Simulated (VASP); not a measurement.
Consider the following.

```xyz
5
Lattice="3.8812 0.0000 0.0000 0.0000 3.8812 0.0000 0.0000 0.0000 4.1598" Properties=species:S:1:pos:R:3 pbc="T T T"
Pb     0.0000     0.0000     0.0016
Ti     1.9406     1.9406     2.2365
O      1.9406     1.9406     0.4580
O      1.9406     0.0000     2.5647
O      0.0000     1.9406     2.5647
```

Level of theory: PBEsol GGA, VASP's PBE PAW potentials (set 64) (plane waves; VASP). Run with 520 eV cut-off, 10×10×10 Γ-centred mesh, Gaussian smearing of 0.010 eV, potentials Pb_d Ti_sv O.

The job: TiPbO3 (space group P4mm), 5 atoms, PBEsol, optics run with many empty bands, 520 eV, 10×10×10 Γ-centred mesh. Roughly how much core time does it take on a busy server core?

About 5 core-minutes (one run on a shared machine, a rough figure). It had 126 irreducible k-points, 78 bands, up to 1716 plane waves and 17 electronic steps.

The structure comes from a measured TiPbO3 entry (P4mm) of the Crystallography Open Database, whose conditions weren't checked. It was relaxed first.
